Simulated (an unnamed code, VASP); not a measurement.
**Ta2N: VASP beside the unnamed code**

Aim: how closely do two programs agree when they are given the same cell, functional and k mesh? Of the first pair: The structure shown is the start of the unnamed-code relaxation below; VASP solves that cell, so the two are compared at the walk's first step.

Program: the unnamed code. Level of theory: plane waves, with VASP 6.6.1 beside it; PBEsol. Results are calculated unless marked as measured.

## (1) Starting point

The cell holds 3 atoms: 1 N and 2 Ta. Its edges and angles: a = 3.100 Å, b = 3.100 Å, c = 28.600 Å, α = 90.0°, β = 90.0°, γ = 120.0°. It derives from Ta2N. Vacuum lies along c. The height across the vacuum is the one that the program set for its solve, not the one typed.

## (2) the unnamed code: relaxation, PBEsol

The unnamed code runs on its PAW soft_1 files.

The two programs are compared at the cell with which this relaxation starts, whose forces are those of its first step.

File input.yaml:

```yaml
crystal:
  lattice:
    - [3.1, 0.0, 0.0]
    - [-1.55, 2.68468, 0.0]
    - [0.0, 0.0, 20.0]
  atoms:
    - { symbol: "N", position: [0.0, 0.0, 0.5] }
    - { symbol: Ta, position: [0.333333, 0.666667, 0.56] }
    - { symbol: Ta, position: [0.666667, 0.333333, 0.44] }
  periodic: [true, true, false]
kpoints:
  mp_grid: { grid: [9, 9, 1] }
hamiltonian:
  xc: pbesol
  pseudopotentials: { kind: paw, paw: { folder: soft_1 }, xc_functional: pbe }
scf:
  occupations: { method: gaussian, width: 0.1 }
output:
  forces: true
  stress: true
  eigenvalues: true
relax:
  adjacent_minimum: "off"
  f_tol: 0.05
  max_steps: 80
  cell: { stress_2d_tol: 0.02 }
```

On the command line:

```sh
> dft run input.yaml --threads 4 --pin off --max-ram 16384MiB --backend cpu --events-out ev --progress --plain --runs-dir out
```

Numbers of over 12 decimals in the logs are rounded to 6 here.

What it wrote:

```text
Warning: crystal.periodic: the lattice vector that does not repeat stood 0.000° off the slab's normal, 20.000 Å along it as the deck builds it. The run solves the slab on a vector along the normal, 28.600 Å long, with every atom where it was (on the deck's vector they left 17.60 Å outside them, and the widest stretch free of ions among them is 1.20 Å). A fractional position that the run reports is one of the run's ce [...]
Warning: the atoms were moved onto the symmetric positions of the space group found under crystal.symmetry.tolerance 1.0e-5 (fractional; no operation is sought that the atoms, as they stand in a round, miss by more than twice it, and no atom is moved by as much as it), and the run uses the moved positions. Before a round's move an operation carried an atom to 3.10e-6 Å from where it should land, the largest such dist [...]
[...]
relax step   5: F+E_penalty+E_count = -19992.86409843 eV  Δ(F+E_penalty+E_count) = -9.660e-5 eV  max|allowed force component| = 2.153e-4 eV/Å  Δτ_max = 0.0007 Å  P = -0.006 N/m  Ω = 232.695 Å³  energy of the carried Pulay correction = +9.590e-4 eV  fix = [c, alpha, beta]  reactions: c -0.000 N/m  (4 SCF iters, dr2 threshold 4.56e-8 eV, accepted)
[...]
relax step   6: F+E_penalty+E_count = -19992.86320802 eV  Δ(F+E_penalty+E_count) = +8.904e-4 eV  max|allowed force component| = 2.456e-4 eV/Å  Δτ_max = 0.0000 Å  P = -0.026 N/m  Ω = 232.695 Å³  fix = [c, alpha, beta]  reactions: c -0.000 N/m  stress off target by 2.63e-2 N/m on what of the cell is left free  SCF on the basis re-selected at this cell (its energy is not comparable with the rows above)  (7 SCF iters)
[...]
relax step   7: F+E_penalty+E_count = -19992.86321660 eV  Δ(F+E_penalty+E_count) = -8.578e-6 eV  max|allowed force component| = 1.899e-5 eV/Å  Δτ_max = 0.0001 Å  P = -0.001 N/m  Ω = 232.654 Å³  energy of the carried Pulay correction = +7.410e-6 eV  fix = [c, alpha, beta]  reactions: c -0.000 N/m  (4 SCF iters, dr2 threshold 1.12e-9 eV, accepted)
[...]
relax step   8: F+E_penalty+E_count = -19992.86321118 eV  Δ(F+E_penalty+E_count) = +5.420e-6 eV  max|allowed force component| = 1.822e-5 eV/Å  Δτ_max = 0.0000 Å  P = -0.001 N/m  Ω = 232.654 Å³  fix = [c, alpha, beta]  reactions: c -0.000 N/m  stress off target by 8.18e-4 N/m on what of the cell is left free  SCF on the basis re-selected at this cell (its energy is not comparable with the rows above)  (5 SCF iters)
basis re-selected at this cell: Δ(F+E_penalty+E_count) = +5.420e-6 eV, ΔP = -0.000 N/m vs the last step (what re-selecting the basis moved, of the pressure what is left beyond the Pulay correction that the steps carried, after the strain that the cell walked since its last selection, with what the two solves' SCF thresholds leave and, on support functions, any second-order correction that the steps lacked; it is no m [...]
SCF converged after 5 iterations
Free energy (F): -19992.863211 eV
Harris-Foulkes:  -19992.863211 eV  (|F-HF|=5.09e-11)
Internal energy: -19992.857687 eV  (E = F + TS)
E sigma→0 (E₀):  -19992.860449 eV
Entropy (-TS):   -0.005524 eV (-1.841 meV/atom)
Fermi energy:    -4.866654 eV
--- Per-component energies (eV) ---
  E_band       = -935.811342
  E_kinetic    = 915.227699
  E_local      = -63344.935243  (includes V_loc(G=0)·N_el)
  E_nonlocal   = 17.943789
  E_hartree    = 31123.239353
  E_xc         = -695.212271
  E_vxc        = -540.194897  (∫ρ·V_xc dr)
  E_paw        = -16486.007313  (= ΣΔE_a)
  E_vpaw       = -230.332354  (= ΣTr[D̂ρ^β])
  E_aug_tail   = 0.001028  (compensation charges beyond the density's cutoff)
  E_ewald      = 28476.429745
  E_core_change = 0.455524  (= ΣΔE_core)
  E_smearing   = -0.005524  (= −TS)
  E_closure    = 0.000000  (closes the sum)
  Σ components = -19992.863211   (vs F -19992.863211, Δ=0.00e0)
--- Forces (eV/Å), atoms counted from 1 ---
  atom   1  N      0.00000000     0.00000000     0.00000000
  atom   2  Ta     0.00000000    -0.00000000    -0.00001822
  atom   3  Ta    -0.00000000     0.00000000     0.00001822
  max |Σ_I F_I| component: 1.85e-17 eV/Å
--- 2D stress c σ (N/m, compression-positive) ---
       -0.000818       0.000000      -0.000000
        0.000000      -0.000818      -0.000000
       -0.000000      -0.000000      -0.000000
  P = ½ c Tr σ = -0.0008 N/m
--- Band table (eV; the first three rows and the last of 12) ---
  k-point 0: bands = ["-73.4339", "-73.3653", "-40.5547", "-39.7780", "-39.6199", "-39.6199", "-39.5272", "-39.5272", "-22.4560", "-13.8148", "-11.7173", "-11.7173", "-7.5988", "-5.9482", "-5.7791", "-5.6108", "-5.6108", "-3.4936", "-3.4570", "-3.4570"]
  k-point 1: bands = ["-73.4269", "-73.3620", "-40.5322", "-39.8157", "-39.6770", "-39.6506", "-39.5974", "-39.5344", "-22.3507", "-13.4975", "-12.0883", "-11.6752", "-7.1935", "-6.4634", "-6.0666", "-5.5558", "-5.3293", "-4.0063", "-3.5661", "-2.9409"]
  k-point 2: bands = ["-73.4086", "-73.3541", "-40.4803", "-39.9930", "-39.7723", "-39.7270", "-39.7204", "-39.5597", "-22.1188", "-12.9904", "-12.4625", "-11.6109", "-7.5934", "-6.7327", "-6.2502", "-4.8345", "-4.6031", "-4.0019", "-3.1540", "-2.8203"]
  k-point 11: bands = ["-73.3498", "-73.3498", "-40.2758", "-40.2534", "-40.2534", "-39.9312", "-39.7904", "-39.7904", "-21.7079", "-12.6539", "-12.6539", "-11.3579", "-6.3886", "-6.3834", "-6.3834", "-4.6029", "-3.3981", "-3.3981", "-1.6318", "-1.6318"]
--- Relaxed structure (6 steps of the walk, 6 accepted, 2 SCFs on fresh bases) ---
  F+E_penalty+E_count = -19992.86321118 eV   max|allowed force component| = 1.822e-5 eV/Å   (the final SCF, on the basis selected at the relaxed cell)
  cell:  # Å, volume = 232.6543 Å³
    - [3.064836, 0.0, 0]
    - [-1.532418, 2.654226, 0]
    - [0, 0, 28.6]
  atoms:
    - { symbol: N, position: [0, 0, 0.349650] }
    - { symbol: Ta, position: [0.333333, 0.666667, 0.390139] }
    - { symbol: Ta, position: [0.666667, 0.333333, 0.309162] }
```

It took 10 s on 4 threads of Arm Neoverse V2, shared host; peak memory 0.48 GiB.

## (3) VASP: single point, PBEsol, start cell, pair 1

The same cell, functional, mesh and smearing now go to VASP, with its own data sets.

Lines of VASP's logs that name or quote its potential files are left out.

File INCAR:

```
SYSTEM = Ta2N
PREC = Accurate
ENCUT = 520
EDIFF = 1E-06
NELM = 120
ISMEAR = 0
SIGMA = 0.1
LREAL = .FALSE.
ALGO = Normal
GGA = PS
NBANDS = 19
LASPH = .TRUE.
LORBIT = 11
LWAVE = .FALSE.
LCHARG = .FALSE.
ISIF = 2
LDIPOL = .TRUE.
IDIPOL = 3
DIPOL = 0.5 0.5 0.35
LVHAR = .TRUE.
GGA_COMPAT = .FALSE.
NELMDL = -8
KPAR = 2
```

File POSCAR:

```
Ta2N
1.0
    3.1000010000      0.0000000000      0.0000000000
   -1.5500000000      2.6846790000      0.0000000000
    0.0000000000      0.0000000000     28.6000000000
N Ta
1 2
Direct
    0.0000000000      0.0000000000      0.3496503497
    0.3333332258      0.6666666667      0.3916083916
    0.6666664516      0.3333333333      0.3076923077
```

File KPOINTS:

```
Automatic mesh
0
Gamma
9 9 1
0 0 0
```

The projector-augmented-wave data sets are N and Ta_pv (PBE family, release 64).

On the command line:

```sh
> mpirun -np 2 vasp_std
```

What it wrote:

```text
[banner, memory and clock lines left out]
running    2 mpi-ranks, on    1 nodes
 distrk:  each k-point on    1 cores,    2 groups
 distr:  one band on    1 cores,    1 groups

 POSCAR found type information on POSCAR N Ta
 POSCAR found :  2 types and       3 ions
|                                                                             |
|               ----> ADVICE to this user running VASP <----                  |
|                                                                             |
|     You enforced a specific xc type in the INCAR file but a different       |
|     [... a line on the potential file left out ...]
|     I HOPE YOU KNOW WHAT YOU ARE DOING!                                     |
|                                                                             |

 LDA part: xc-table for (Slater+PW92), standard interpolation
 POSCAR, INCAR and KPOINTS ok, starting setup
 FFT: planning ... GRIDC
 FFT: planning ... GRID_SOFT
 FFT: planning ... GRID
 WAVECAR not read
 entering main loop
       N       E                     dE             d eps       ncg     rms          rms(c)
DAV:   1     0.183289750207E+03    0.18329E+03   -0.13724E+04   568   0.108E+03
DAV:   2    -0.195413369204E+02   -0.20283E+03   -0.20017E+03   629   0.261E+02
DAV:   3    -0.362978247584E+02   -0.16756E+02   -0.16266E+02   565   0.692E+01
DAV:   4    -0.370182750467E+02   -0.72045E+00   -0.70794E+00   672   0.134E+01
DAV:   5    -0.370266524117E+02   -0.83774E-02   -0.83619E-02   589   0.138E+00
DAV:   6    -0.370268463124E+02   -0.19390E-03   -0.19381E-03   656   0.212E-01
DAV:   7    -0.370268502511E+02   -0.39387E-05   -0.39379E-05   597   0.317E-02
DAV:   8    -0.370268504360E+02   -0.18484E-06   -0.18435E-06   640   0.614E-03    0.252E+01
DAV:   9    -0.336109852787E+02    0.34159E+01   -0.26806E+01   568   0.302E+01    0.115E+01
DAV:  10    -0.332442219589E+02    0.36676E+00   -0.32645E+00   513   0.995E+00    0.515E+00
DAV:  11    -0.331584660131E+02    0.85756E-01   -0.41302E-01   537   0.460E+00    0.508E-01
DAV:  12    -0.331552214933E+02    0.32445E-02   -0.68217E-02   605   0.143E+00    0.307E-01
DAV:  13    -0.331544292977E+02    0.79220E-03   -0.16159E-02   596   0.824E-01    0.133E-01
DAV:  14    -0.331541291004E+02    0.30020E-03   -0.29688E-03   541   0.330E-01    0.360E-02
[...]
DAV:  19    -0.331546793732E+02   -0.48703E-04   -0.56195E-06   421   0.112E-02    0.312E-03
DAV:  20    -0.331546933618E+02   -0.13989E-04   -0.76961E-07   428   0.480E-03    0.111E-03
DAV:  21    -0.331547153065E+02   -0.21945E-04   -0.99782E-07   401   0.302E-03    0.818E-04
DAV:  22    -0.331547223625E+02   -0.70560E-05   -0.31391E-07   337   0.200E-03    0.438E-04
DAV:  23    -0.331547331857E+02   -0.10823E-04   -0.33045E-07   331   0.121E-03    0.273E-04
DAV:  24    -0.331547355320E+02   -0.23463E-05   -0.57032E-08   280   0.793E-04    0.143E-04
DAV:  25    -0.331547370456E+02   -0.15135E-05   -0.56129E-08   274   0.513E-04    0.790E-05
DAV:  26    -0.331547373071E+02   -0.26158E-06   -0.83999E-09   255   0.297E-04
   1 F= -.33154737E+02 E0= -.33151458E+02  d E =-.655854E-02
```

From OUTCAR (step 3):

```text
ion  position               nearest neighbor table
   1  0.000  0.000  0.350-   2 2.15   3 2.15   2 2.15   3 2.15   2 2.15   3 2.15
   2  0.333  0.667  0.392-   1 2.15   1 2.15   1 2.15   3 2.99   3 2.99   3 2.99
   3  0.667  0.333  0.308-   1 2.15   1 2.15   1 2.15   2 2.99   2 2.99   2 2.99

  LATTYP: Found a hexagonal cell.
 ALAT       =     3.1000010000
 C/A-ratio  =     9.2258034755

 Subroutine GETGRP returns: Found 12 space group operations
 (whereof  6 operations were pure point group operations)

The static configuration has the point symmetry C_3v.
 The point group associated with its full space group is D_3d.

 Found     12 irreducible k-points:

   k-points           NKPTS =     12   k-points in BZ     NKDIM =     12   number of bands    NBANDS=     19

   dimension x,y,z NGX =    24 NGY =   24 NGZ =  216
   dimension x,y,z NGXF=    48 NGYF=   48 NGZF=  432

   ENCUT  =  520.0 eV  38.22 Ry    6.18 a.u.   5.76  5.76 53.18*2*pi/ulx,y,z

   NELECT =      27.0000    total number of electrons

 k-points in reciprocal lattice and weights: Automatic mesh
   0.00000000  0.00000000  0.00000000       0.012
   0.11111111  0.00000000  0.00000000       0.074
   0.22222222 -0.00000000  0.00000000       0.074
   0.33333333  0.00000000  0.00000000       0.074
   0.44444444 -0.00000000  0.00000000       0.074
   0.11111111  0.11111111  0.00000000       0.074
   0.22222222  0.11111111  0.00000000       0.148
   0.33333333  0.11111111  0.00000000       0.148
   0.44444444  0.11111111  0.00000000       0.074
   0.22222222  0.22222222  0.00000000       0.074
   0.33333333  0.22222222  0.00000000       0.148
   0.33333333  0.33333333  0.00000000       0.025

 dipolmoment           0.000000      0.000000      0.000000 electrons x Angstroem

 average (electrostatic) potential at core
       1 -73.7620       2 -45.9952       3 -45.9952

 E-fermi :  -2.7190

 k-point     1 :       0.0000    0.0000    0.0000
  band No.  band energies     occupation
    ...
     11      -5.5577      2.00000
     12      -3.7600      2.00000
     13      -3.6826      2.00000
     14      -3.3171      2.00000
     15      -3.3171      2.00000
     16      -1.4637      0.00000
     17      -1.3966      0.00000
     18      -1.3966      0.00000
     19      -0.5118      0.00000

 k-point     2 :       0.1111    0.0000    0.0000
  band No.  band energies     occupation
    ...
     11      -5.1570      2.00000
     12      -4.1434      2.00000
     13      -3.9049      2.00000
     14      -3.4258      2.00000
     15      -3.0381      1.99999
     16      -1.8832      0.00000
     17      -1.5137      0.00000
     18      -0.9818      0.00000
     19      -0.0562      0.00000

 k-point     3 :       0.2222   -0.0000    0.0000
  band No.  band energies     occupation
    ...
     10      -9.0624      2.00000
     11      -5.2938      2.00000
     12      -4.5428      2.00000
     13      -4.1277      2.00000
     14      -2.6748      0.53182
     15      -2.3283      0.00000
     16      -1.9451      0.00000
     17      -1.1186      0.00000
     18      -0.8867      0.00000
     19       0.3927      0.00000

  Total       -3.2733861     -3.2733846     -2.9915234     -0.0000006      0.0000000     -0.0000000
  in kB      -22.0337075    -22.0336974    -20.1364430     -0.0000041      0.0000000     -0.0000000
  external PRESSURE =     -21.4012826 kB  Pullay stress =       0.0000000 kB

  energy-cutoff  :      520.00
  volume of cell :      238.02
      direct lattice vectors                 reciprocal lattice vectors
     3.100001000  0.000000000  0.000000000     0.322580541  0.186241945  0.000000000
    -1.550000000  2.684679000  0.000000000     0.000000000  0.372484010  0.000000000
     0.000000000  0.000000000 28.600000000     0.000000000  0.000000000  0.034965035

 POSITION                                       TOTAL-FORCE (eV/Angst)
 -----------------------------------------------------------------------------------
      0.00000      0.00000     10.00000         0.000000      0.000000     -0.000000
     -0.00000      1.78979     11.20000         0.000000      0.000000     -1.236581
      1.55000      0.89489      8.80000         0.000000     -0.000000      1.236581
 -----------------------------------------------------------------------------------
    total drift:                                0.000223      0.000000      0.000001

  FREE ENERGIE OF THE ION-ELECTRON SYSTEM (eV)
  ---------------------------------------------------
  free  energy   TOTEN  =       -33.1547373071 eV

  energy  without entropy=      -33.1481787707  energy(sigma->0) =      -33.15145804

 vacuum level on the upper side and lower side of the slab         2.144         2.144

 total charge
# of ion       s       p       d       tot
------------------------------------------
    1        1.245   2.480   0.000   3.725
    2        0.307   6.191   2.311   8.808
    3        0.307   6.191   2.311   8.808
--------------------------------------------------
tot          1.858  14.862   4.623  21.342

[... 3 further parts left out ...]
```

The run ends at a pressure of -2.14 GPa, with forces up to 1.2 eV/Å.

## (4) Comparison

Known differences besides the potentials themselves: the unnamed code cuts the interaction across the vacuum, VASP repeats the sheet with a dipole correction (LDIPOL); the data sets hold 31 valence electrons in the unnamed code (on its PAW soft_1 files) and 27 in VASP; the unnamed code makes its cores anew for this functional, VASP keeps those of its PBE data sets; the unnamed code takes its cutoff from its data sets, VASP runs at 520 eV. Total energies have different zeros and are not compared.

Forces (eV/Å; atoms numbered as in POSCAR):

```
atom       unnamed x, y, z          VASP x, y, z
  N1   0.000, 0.000, 0.000   0.000, 0.000, 0.000
 Ta2  0.000, 0.000, -1.289  0.000, 0.000, -1.237
 Ta3   0.000, 0.000, 1.289   0.000, 0.000, 1.237
```

The forces differ by 25 meV/Å r.m.s., which is 4.2 % of the r.m.s. force of 0.583 eV/Å (both taken over all components). Where the cell holds vacuum, a pressure given here is an average over it and none of the material.

## (5) the unnamed code: relaxation, PBEsol

This run makes the geometry at which the two programs are then compared.

The structure compared here is the end of the unnamed-code relaxation.

This is the run of step 2 again, met here at its other cell.

## (6) VASP: single point, PBEsol, relaxed cell, pair 2

The same cell, functional, mesh and smearing now go to VASP, with its own data sets.

INCAR is that of step 3.

File POSCAR:

```
Ta2N
1.0
    3.0648359107      0.0000000000      0.0000000000
   -1.5324179554      2.6542257571      0.0000000000
    0.0000000000      0.0000000000     28.6000000000
N Ta
1 2
Direct
    0.0000000000      0.0000000000      0.3496503497
    0.3333333333      0.6666666667      0.3901386277
    0.6666666667      0.3333333333      0.3091620716
```

KPOINTS is that of step 3.

On the command line:

```sh
> mpirun -np 2 vasp_std
```

What it wrote:

```text
[banner, memory and clock lines left out]
running    2 mpi-ranks, on    1 nodes
[...]
[... a notice as in an earlier step ...]

 LDA part: xc-table for (Slater+PW92), standard interpolation
 POSCAR, INCAR and KPOINTS ok, starting setup
[...]
entering main loop
       N       E                     dE             d eps       ncg     rms          rms(c)
DAV:   1     0.195524392935E+03    0.19552E+03   -0.13749E+04   560   0.108E+03
DAV:   2    -0.205675347144E+02   -0.21609E+03   -0.21309E+03   635   0.274E+02
DAV:   3    -0.366389547987E+02   -0.16071E+02   -0.15868E+02   567   0.712E+01
DAV:   5    -0.371623674383E+02   -0.93674E-02   -0.93435E-02   621   0.165E+00
[...]
DAV:  24    -0.332420615715E+02   -0.12019E-05   -0.17754E-08   246   0.573E-04    0.134E-04
DAV:  25    -0.332420640239E+02   -0.24524E-05   -0.10517E-07   279   0.647E-04    0.845E-05
DAV:  26    -0.332420643423E+02   -0.31844E-06   -0.15464E-08   237   0.419E-04
   1 F= -.33242064E+02 E0= -.33239276E+02  d E =-.557712E-02
```

Hardware: 2 MPI ranks of Intel Xeon 6975P-C (Granite Rapids), shared host.

Parts of OUTCAR (step 6):

```text
  Total        0.1703892      0.1703892      0.1372036     -0.0000000      0.0000000      0.0000000
  in kB        1.1733875      1.1733875      0.9448546     -0.0000000      0.0000000      0.0000000
  external PRESSURE =       1.0972099 kB  Pullay stress =       0.0000000 kB

 POSITION                                       TOTAL-FORCE (eV/Angst)
 -----------------------------------------------------------------------------------
      0.00000      0.00000     10.00000         0.000000     -0.000000      0.000000
     -0.00000      1.76948     11.15796        -0.000000      0.000000      0.069946
      1.53242      0.88474      8.84204         0.000000     -0.000000     -0.069946
 -----------------------------------------------------------------------------------
    total drift:                                0.000000     -0.000000     -0.000001

  FREE ENERGIE OF THE ION-ELECTRON SYSTEM (eV)
  ---------------------------------------------------
  free  energy   TOTEN  =       -33.2420643423 eV

  energy  without entropy=      -33.2364872238  energy(sigma->0) =      -33.23927578

[... 1 part as in an earlier step ...]

[... 2 further parts left out ...]
[key lines of the parts left out:]
E-fermi :  -2.6983
```

The run ends at a pressure of 0.11 GPa, with forces up to 0.070 eV/Å.

## (7) Side by side

What differs besides the data sets and the points named for the pairs above, as far as they apply: the data sets hold 31 valence electrons in the unnamed code (on its PAW soft_1 files) and 27 in VASP. Total energies have different zeros and are not compared.

Forces (eV/Å; atoms numbered as in POSCAR):

```
atom      unnamed x, y, z          VASP x, y, z
  N1  0.000, 0.000, 0.000   0.000, 0.000, 0.000
 Ta2  0.000, 0.000, 0.000   0.000, 0.000, 0.070
 Ta3  0.000, 0.000, 0.000  0.000, 0.000, -0.070
```

The forces differ by 33 meV/Å r.m.s., where the r.m.s. force is 0.000 eV/Å in the unnamed code and 0.033 eV/Å in VASP: the atoms lie near their places of rest in the unnamed code, so a percentage would say little (all taken over all components). Where the cell holds vacuum, a pressure given here is an average over it and none of the material.

(Part 1 of 2 ends here.)

[Lines on the potential files, build, host, timing and source positions are cut from VASP's logs without a mark.]

[Logs are printed without paths, hosts, clocks, repeated set-up lines and the standing remarks that a program may print on its own settings, such as how far it seeks lower states.]

[Hosts, paths, dates, database ids (printed as entryN), source tags and the programs' standing remarks are cut or masked in the printed files.]

[VASP runs that did not converge can be left out without a line of their own.]
